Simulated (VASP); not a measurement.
# Sc3TlHg (Pm-3m) in VASP: further runs

Runs on Sc3TlHg. Level: PBE. Tasks: single point, relaxation of cell and atoms.

All numbers are computed with VASP 6.6.1; they aren't measurements. Logs are shortened: lines on timing, memory, paths and dates and some standing lists are left out, and cuts for length are marked.

### Step 1. The cell of the first run

Symmetry: Pm-3m, No. 221, cubic system. The conventional cell has a = 5.368 Å, b = 5.368 Å, c = 5.368 Å, α = 90.00°, β = 90.00°, γ = 90.00°. Sc (site symmetry 4/mmm) is surrounded by 2 Tl at 2.68 Å. Tl (site symmetry m-3m) is surrounded by 6 Sc at 2.68 Å. Around Hg (site symmetry m-3m) lie 12 Sc at 3.80 Å.

The cell was built by a generator and needn't be a form met in nature.

### Step 2. Single point, PBE (species swapped into the RbAgF3 type (Pm-3m, No. 221))

INCAR reads:

```
SYSTEM = Sc3TlHg
PREC = Accurate ; ENCUT = 520
EDIFF = 1E-7 ; ISMEAR = 0
SIGMA = 0.1 ; LREAL = .False.
LASPH = .True. ; NELM = 60
ALGO = Fast ; ISIF = 2
LWAVE = .False. ; LCHARG = .True.
GGA = PE ; LELF = .True.
LVHAR = .True. ; NBANDS = 37
```

KPOINTS reads:

```
regular mesh
0
Gamma
  4 4 4
  0 0 0
```

POSCAR reads:

```
Sc3TlHg
1.0
    5.3683233098      0.0000000000      0.0000000000
    0.0000000000      5.3683233098      0.0000000000
    0.0000000000      0.0000000000      5.3683233098
Sc Tl Hg
3 1 1
Direct
    0.0000000000      0.5000000000      0.0000000000
    0.0000000000      0.0000000000      0.5000000000
    0.5000000000      0.0000000000      0.0000000000
    0.0000000000      0.0000000000      0.0000000000
    0.5000000000      0.5000000000      0.5000000000
```

Potentials or basis: VASP PAW PBE potentials, release 64 (Sc_sv, Tl_d, Hg).

On the command line:

```console
$ cat potpaw_PBE.64/Sc_sv/POTCAR potpaw_PBE.64/Tl_d/POTCAR potpaw_PBE.64/Hg/POTCAR > POTCAR
$ mpirun -np 1 vasp_std > vasp.out
```

OUTCAR:

```text
SYSTEM = Sc3TlHg
   PREC = Accurate
   ENCUT = 520
   EDIFF = 1E-7
   ISMEAR = 0
   LREAL = .False.
   LASPH = .True.
   NELM = 60
   ISIF = 2
   GGA = PE

 ion  position               nearest neighbor table
   1  0.000  0.500  0.000-   4 2.68   4 2.68
   2  0.000  0.000  0.500-   4 2.68   4 2.68
   3  0.500  0.000  0.000-   4 2.68   4 2.68
   4  0.000  0.000  0.000-   1 2.68   2 2.68   3 2.68   2 2.68   1 2.68   3 2.68
   5  0.500  0.500  0.500-

  LATTYP: Found a simple cubic cell.
 ALAT       =     5.3683233098

  Lattice vectors:

 A1 = (   5.3683233098,   0.0000000000,   0.0000000000)
 A2 = (   0.0000000000,   5.3683233098,   0.0000000000)
 A3 = (   0.0000000000,   0.0000000000,   5.3683233098)

Analysis of symmetry for initial positions (statically):
=====================================================================
 Subroutine PRICEL returns:
 Original cell was already a primitive cell.

 Routine SETGRP: Setting up the symmetry group for a
 simple cubic supercell.

 Subroutine GETGRP returns: Found 48 space group operations
 (whereof 48 operations were pure point group operations)
 out of a pool of 48 trial point group operations.

The static configuration has the point symmetry O_h .

Analysis of symmetry for dynamics (positions and initial velocities):
=====================================================================
 Subroutine PRICEL returns:
 Original cell was already a primitive cell.

 Routine SETGRP: Setting up the symmetry group for a
 simple cubic supercell.

 Subroutine GETGRP returns: Found 48 space group operations
 (whereof 48 operations were pure point group operations)
 out of a pool of 48 trial point group operations.

The dynamic configuration has the point symmetry O_h .

 Subroutine INISYM returns: Found 48 space group operations
 (whereof 48 operations are pure point group operations),
 and found     1 'primitive' translations

----------------------------------------------------------------------------------------

                                     Primitive cell

  volume of cell :     154.7091

  direct lattice vectors                    reciprocal lattice vectors
     5.368323310  0.000000000  0.000000000     0.186277901  0.000000000  0.000000000
     0.000000000  5.368323310  0.000000000     0.000000000  0.186277901  0.000000000
     0.000000000  0.000000000  5.368323310     0.000000000  0.000000000  0.186277901

[... 75 lines left out ...]
   LREAL  =      F    real-space projection
   EDIFFG = 0.1E-05   stopping-criterion for IOM
   NSW    =      0    number of steps for IOM
   IBRION =     -1    ionic relax: 0-MD 1-quasi-New 2-CG
   NFREE  =      0    steps in history (QN), initial steepest desc. (CG)
   ISIF   =      2    stress and relaxation
   ISYM   =      2    0-nonsym 1-usesym 2-fastsym
   POTIM  = 0.5000    time-step for ionic-motion
   TEBEG  =    0.0;   TEEND  =   0.0 temperature during run
   PSTRESS=    0.0 pullay stress
   NELECT =      58.0000    total number of electrons
   NUPDOWN=      -1.0000    fix difference up-down
   EMIN   =  10.00;   EMAX   =-10.00  energy-range for DOS
   EFERMI =   0.00;   METHOD = LEGACY
   ISMEAR =     0;   SIGMA  =   0.10  broadening in eV -4-tet -1-fermi 0-gaus
   EFERMI_NEDOS =   21; number of points for ismear=-14 and -15
   IALGO  =     68    algorithm
   IMIX   =      4    mixing-type and parameters
     AMIX     =   0.40;   BMIX     =  1.00
     AMIX_MAG =   1.60;   BMIX_MAG =  1.00
  volume/ion in A,a.u.               =      30.94       208.81
  Fermi-wavevector in a.u.,A,eV,Ry     =   1.180444  2.230716 18.959021  1.393449
  Thomas-Fermi vector in A             =   2.316737
   LORBIT       =      0    0 simple, 1 ext, 2 COOP (PROOUT), +10 PAW based schemes
   GGA     = PE    functional components
   LHFCALC =     F    Hartree Fock is set to
   AEXX    =    0.0000 exact exchange contribution
   IVDW    =     0    specifies the selected vdW correction
   LEPSILON=     F    determine dielectric tensor
   LRPA    =     F    only Hartree local field effects (RPA)
 non-spin polarized calculation
 RMM-DIIS sequential band-by-band and
 Gauss-broadening in eV      SIGMA  =   0.10
  energy-cutoff  :      520.00
  volume of cell :      154.71
 maximum number of plane-waves:      4224
 NGX is ok and might be reduce to    40
   NGX = 19   NGY = 19   NGZ = 19

 number of electron      58.0000028 magnetization

 Free energy of the ion-electron system (eV)
  ---------------------------------------------------
  ext. energy  EPLUGINS =         0.00000000
  ---------------------------------------------------
  free energy    TOTEN  =       -18.93122247 eV

  energy without entropy =      -18.86481374  energy(sigma->0) =      -18.89801811

 E-fermi :   2.8866     XC(G=0):  -9.1119

 val. band max:        2.8587652936   @ k =   0.5000   0.2500   0.2500
 cond. band min:       2.9315912614   @ k =   0.5000   0.0000   0.0000
 fundamental gap:      0.0728259679
 Fermi energy:         2.8866339689

 k-point     1 :       0.0000    0.0000    0.0000
  band No.  band energies     occupation
      1     -47.5841      2.00000
      2     -47.5760      2.00000
      3     -47.5760      2.00000
      4     -26.2485      2.00000
      5     -26.2485      2.00000
      6     -26.2485      2.00000
[... 389 lines left out ...]
     36       3.7688      0.00000
     37       4.5407      0.00000

------------------------ aborting loop because EDIFF is reached ----------------------------------------

  FORCE on cell =-STRESS in cart. coord.  units (eV):
  Direction    XX          YY          ZZ          XY          YZ          ZX
  --------------------------------------------------------------------------------------
  -------------------------------------------------------------------------------------
  Total        0.0757218      0.0757218      0.0757218     -0.0000000      0.0000000      0.0000000
  in kB        0.7841796      0.7841796      0.7841796     -0.0000000      0.0000000      0.0000000
  external PRESSURE =       0.7841796 kB  Pullay stress =       0.0000000 kB

 VOLUME and BASIS-vectors are now :
 -----------------------------------------------------------------------------
  energy-cutoff  :      520.00
  volume of cell :      154.71
      direct lattice vectors                 reciprocal lattice vectors
     5.368323310  0.000000000  0.000000000     0.186277901  0.000000000  0.000000000
     0.000000000  5.368323310  0.000000000     0.000000000  0.186277901  0.000000000
     0.000000000  0.000000000  5.368323310     0.000000000  0.000000000  0.186277901

 POSITION                                       TOTAL-FORCE (eV/Angst)
 -----------------------------------------------------------------------------------
      0.00000      2.68416      0.00000         0.000000      0.000000      0.000000
      0.00000      0.00000      2.68416         0.000000      0.000000      0.000000
      2.68416      0.00000      0.00000         0.000000      0.000000      0.000000
      0.00000      0.00000      0.00000         0.000000      0.000000      0.000000
      2.68416      2.68416      2.68416         0.000000      0.000000      0.000000
 -----------------------------------------------------------------------------------
    total drift:                               -0.000000      0.000000     -0.000000

  FREE ENERGIE OF THE ION-ELECTRON SYSTEM (eV)
  ---------------------------------------------------
  free  energy   TOTEN  =       -18.9312224701 eV

  energy  without entropy=      -18.8648137422  energy(sigma->0) =      -18.89801811
```

Run time: 2.2 min. Hardware: 1 thread of Intel Xeon 6975P-C (Granite Rapids), shared host; peak memory 0.27 GiB.

What came out:

```yaml
Free_energy: -18.9312 eV
Pressure: 0.1 GPa
Band_gap_on_the_k_mesh: none (metal or under the smearing width)
```

Levels at points of the mesh, in eV from the Fermi level:
```csv
k point,band 26,band 27,band 28,band 29,band 30,band 31,band 32,band 33
"(0.00, 0.00, 0.00)",-0.54,-0.54,-0.06,-0.06,0.25,0.25,0.25,1.45
"(0.50, 0.00, 0.00)",-1.28,-0.76,-0.76,0.04,0.04,0.38,0.56,0.96
"(0.50, 0.50, 0.00)",-2.82,-1.18,-0.22,-0.22,0.05,0.81,0.81,0.87
"(0.50, 0.50, 0.50)",-2.55,-2.55,-0.25,-0.25,-0.25,0.72,0.72,0.72
```

Spin-orbit coupling is left out, which matters for the levels of Hg, Tl.

(Continued in part 2 of 2.)
